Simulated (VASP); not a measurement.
VASP ran on this input.

### INCAR
```
SYSTEM = Lu
PREC = Accurate
ENCUT = 400
EDIFF = 1E-6
NELM = 100
ALGO = Normal
LREAL = .FALSE.
LASPH = .TRUE.
ISMEAR = 1
SIGMA = 0.1
GGA = PE
LMAXMIX = 6
LWAVE = .FALSE.
LCHARG = .FALSE.
ISIF = 2
IBRION = 2
NSW = 40
EDIFFG = 0.01
```

File KPOINTS:
```
Automatic mesh
0
Gamma
9 9 5
0 0 0
```

**POSCAR**
```
Lu
1
    1.7850000000    -3.0917110000     0.0000000000
    1.7850000000     3.0917110000     0.0000000000
    0.0000000000     0.0000000000     5.6610000000
Lu
2
Direct
  0.3588603080   0.7083665828   0.2500000000
  0.6666670000   0.3333330000   0.7500000000
```

POTCAR, in this order: Lu_3 (PBE.64 set). Program: vasp_std.

The run wrote:

File standard output:
```
 POSCAR found type information on POSCAR Lu
 POSCAR found :  1 types and       2 ions
 Reading from existing POTCAR
 Reading from existing POTCAR
 LDA part: xc-table for (Slater+PW92), standard interpolation
 POSCAR, INCAR and KPOINTS ok, starting setup
 WAVECAR not read
 entering main loop
       N       E                     dE             d eps       ncg     rms          rms(c)
DAV:   1     0.377301472464E+02    0.37730E+02   -0.79046E+03  5893   0.132E+03
DAV:   2    -0.671240867894E+01   -0.44443E+02   -0.43325E+02  5421   0.633E+02
DAV:   3    -0.876770849807E+01   -0.20553E+01   -0.19501E+01  5653   0.558E+01
DAV:   4    -0.888557964679E+01   -0.11787E+00   -0.11018E+00  5933   0.106E+01
DAV:   5    -0.888963519198E+01   -0.40555E-02   -0.40478E-02  5543   0.181E+00    0.244E+01
DAV:   6    -0.886447565662E+01    0.25160E-01   -0.43023E-02  5379   0.443E+00    0.145E+01
DAV:   7    -0.886526321766E+01   -0.78756E-03   -0.82167E-02  5212   0.595E+00    0.364E-01
DAV:   8    -0.886509427647E+01    0.16894E-03   -0.59511E-03  5331   0.120E+00    0.812E-02
DAV:   9    -0.886511167865E+01   -0.17402E-04   -0.24055E-04  5560   0.234E-01    0.325E-02
DAV:  10    -0.886510653875E+01    0.51399E-05   -0.25718E-05  5555   0.833E-02    0.378E-02
DAV:  11    -0.886510711924E+01   -0.58050E-06   -0.95153E-07  3312   0.184E-02
   1 F= -.88651071E+01 E0= -.88652690E+01  d E =-.886511E+01
 curvature:   0.00 expect dE= 0.000E+00 dE for cont linesearch  0.000E+00
 trial: gam= 0.00000 g(F)=  0.267E-02 g(S)=  0.000E+00 ort = 0.000E+00 (trialstep = 0.100E+01)
 search vector abs. value=  0.267E-02
 bond charge predicted
       N       E                     dE             d eps       ncg     rms          rms(c)
DAV:   1    -0.886556052332E+01   -0.45398E-03   -0.25978E-01  4896   0.158E+01    0.999E-02
DAV:   2    -0.886754437064E+01   -0.19838E-02   -0.20115E-02  5374   0.135E+00    0.420E-02
DAV:   3    -0.886757329766E+01   -0.28927E-04   -0.37942E-04  5616   0.468E-01    0.328E-02
DAV:   4    -0.886757156102E+01    0.17366E-05   -0.26885E-05  5859   0.219E-01    0.132E-02
DAV:   5    -0.886757185910E+01   -0.29809E-06   -0.98837E-07  3134   0.474E-02
   2 F= -.88675719E+01 E0= -.88676466E+01  d E =-.246474E-02
 ZBRENT: can't locate minimum, use default step
 trial-energy change:   -0.002465  1 .order   -0.002474   -0.002673   -0.002274
 step:   4.0000(harm=  6.6861)  dis= 0.02935  next Energy=    -8.874045 (dE=-0.894E-02)
 bond charge predicted
       N       E                     dE             d eps       ncg     rms          rms(c)
DAV:   1    -0.885457814176E+01    0.12993E-01   -0.23377E+00  4809   0.473E+01    0.299E-01
DAV:   2    -0.887238885290E+01   -0.17811E-01   -0.18059E-01  5373   0.408E+00    0.139E-01
DAV:   3    -0.887264370012E+01   -0.25485E-03   -0.33466E-03  5778   0.136E+00    0.108E-01
DAV:   4    -0.887262424713E+01    0.19453E-04   -0.23622E-04  5794   0.695E-01    0.389E-02
DAV:   5    -0.887262794798E+01   -0.37009E-05   -0.18623E-05  5474   0.113E-01    0.417E-03
DAV:   6    -0.887262759095E+01    0.35704E-06   -0.71162E-07  2954   0.520E-02
   3 F= -.88726276E+01 E0= -.88723783E+01  d E =-.752047E-02
 curvature:  -2.60 expect dE=-0.122E-02 dE for cont linesearch -0.122E-02
 trial: gam=-0.24319 g(F)=  0.469E-03 g(S)=  0.000E+00 ort = 0.112E-02 (trialstep = 0.160E+01)
 search vector abs. value=  0.827E-04
 reached required accuracy - stopping structural energy minimisation
```

File OUTCAR:
```
------------------------ aborting loop because EDIFF is reached ----------------------------------------
  FORCE on cell =-STRESS in cart. coord.  units (eV):
  Direction    XX          YY          ZZ          XY          YZ          ZX
  --------------------------------------------------------------------------------------
  Total       -0.8492472     -0.8711445     -1.1538296      0.0316558      0.0000000      0.0000000
  in kB      -21.7763180    -22.3378069    -29.5863901      0.8117159      0.0000000      0.0000000
  external PRESSURE =     -24.5668383 kB  Pullay stress =       0.0000000 kB
  volume of cell :       62.48
      direct lattice vectors                 reciprocal lattice vectors
     1.785000000 -3.091711000  0.000000000     0.280112045 -0.161722748  0.000000000
     1.785000000  3.091711000  0.000000000     0.280112045  0.161722748  0.000000000
     0.000000000  0.000000000  5.661000000     0.000000000  0.000000000  0.176647235
 POSITION                                       TOTAL-FORCE (eV/Angst)
 -----------------------------------------------------------------------------------
      1.87565      1.06753      1.41525        -0.064573     -0.026255      0.000000
      1.81435     -1.01753      4.24575         0.064573      0.026255     -0.000000
 -----------------------------------------------------------------------------------
    total drift:                               -0.000003     -0.000000     -0.000000
  FREE ENERGIE OF THE ION-ELECTRON SYSTEM (eV)
  ---------------------------------------------------
  free  energy   TOTEN  =        -8.8726275909 eV

  energy  without entropy=       -8.8718796660  energy(sigma->0) =       -8.87237828

 reached required accuracy - stopping structural energy minimisation
```
(Selected blocks of OUTCAR.)

Read input and log: which fault does this run have?
A) NSW = 0, so the ions never move
B) NBANDS is too small to hold all electrons
C) the mesh has unequal divisions along equivalent axes and breaks the lattice's symmetry
D) EDIFFG is positive, so the stop tests the energy change and not the forces

D, EDIFFG is positive, so the stop tests the energy change and not the forces. The run ends without an error. Against the sound run, the energy per atom (σ→0) increases by 0.001 eV/atom; the pressure is nearly the same; the largest force rises by 0.067 eV/Å.

To mend it, set EDIFFG = -0.01.

The mended run (PBE GGA, plane waves, VASP's PBE PAW potentials (set 64)) converges, and its OSZICAR ends with
```
   5 F= -.88748512E+01 E0= -.88743104E+01  d E =-.974413E-02
```

The compound is Lu in the hcp structure. In the starting cell atoms are displaced from their ideal sites.
